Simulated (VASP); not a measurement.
VASP runs on FeTe$_{2}$ (space group Pnnm) share one base input (PBEsol GGA, plane waves, VASP's PBE PAW potentials (set 64)) and change the settings named in each case.

INCAR:
```
EDIFF=1E-6
SIGMA=0.1
GGA=PS   # PBEsol
LCHARG=.FALSE.
LASPH=.TRUE.
NELM=100   # most electronic steps
SYSTEM=FeTe2
PREC=Accurate
ISIF=2   # forces and stress, cell fixed
ENCUT=300   # plane-wave cut-off (eV)
LREAL=.FALSE.   # projection in real space or not
LMAXMIX=4
LWAVE=.FALSE.
ISMEAR=-1
ALGO=Normal   # blocked Davidson
```

### POSCAR
```
FeTe2
1
    5.2440500000     0.0000000000     0.0000000000
    0.0000000000     6.2427700000     0.0000000000
    0.0000000000     0.0000000000     3.8744600000
Fe Te
2 4
Direct
  0.0000000000   0.0000000000   0.0000000000
  0.5000000000   0.5000000000   0.5000000000
  0.2243300000   0.3627900000   0.0000000000
  0.7756700000   0.6372100000   0.0000000000
  0.7243300000   0.1372100000   0.5000000000
  0.2756700000   0.8627900000   0.5000000000
```

KPOINTS:
```
Automatic mesh
0
Gamma
3 3 4
0 0 0
```

POTCAR, in this order: Fe Te (PBE.64 set). Program: vasp_std.

| change | E(σ→0) (eV/atom) | pressure (GPa) | largest force (eV/Å) | −TS (eV) |
|---|---|---|---|---|
| base run | -5.5765 | -3.72 | 0.248 | -0.0465 |
| GGA removed, POTCAR Fe Te (LDA.64 set) | -5.9151 | -6.07 | 0.298 | -0.0515 |
| GGA_COMPAT = .FALSE., LNONCOLLINEAR = .TRUE., LSORBIT = .TRUE., MAGMOM = 0.0 0.0 0.0 0.0 0.0 0.0 0.0 0.0 0.0 0.0 0.0 0.0 0.0 0.0 0.0 0.0 0.0 0.0, program vasp_ncl | -5.6458 | -3.50 | 0.271 | -0.0459 |
| KPOINTS 3×2×3 Γ-centred mesh | -5.5673 | -3.54 | 0.207 | -0.0592 |
 Energies of different potentials or functionals have different zeros.  Unless said otherwise, spin-orbit coupling is left out, though it shifts the bands of the heavy elements here. At 300 eV the pressure can carry a Pulay error. All runs are without magnetic moments. The k-meshes are coarse: the change of mesh moves the largest force more than spin-orbit coupling does, and the pressure about as much, so the small spin-orbit shifts of both aren't shown to be converged.

Left out are runs that ran out of time, are held back, or changed the cell or the kind of run, fixed moments of cells without a moment, rows past the twelfth, gaps on odd meshes, pressures of charged cells and columns that move by less than the noise.

The structure comes from a computed database's FeTe2 entry (Pnnm); how it stands against other phases isn't given here. The cell was not relaxed at this level, forces remain on its atoms.
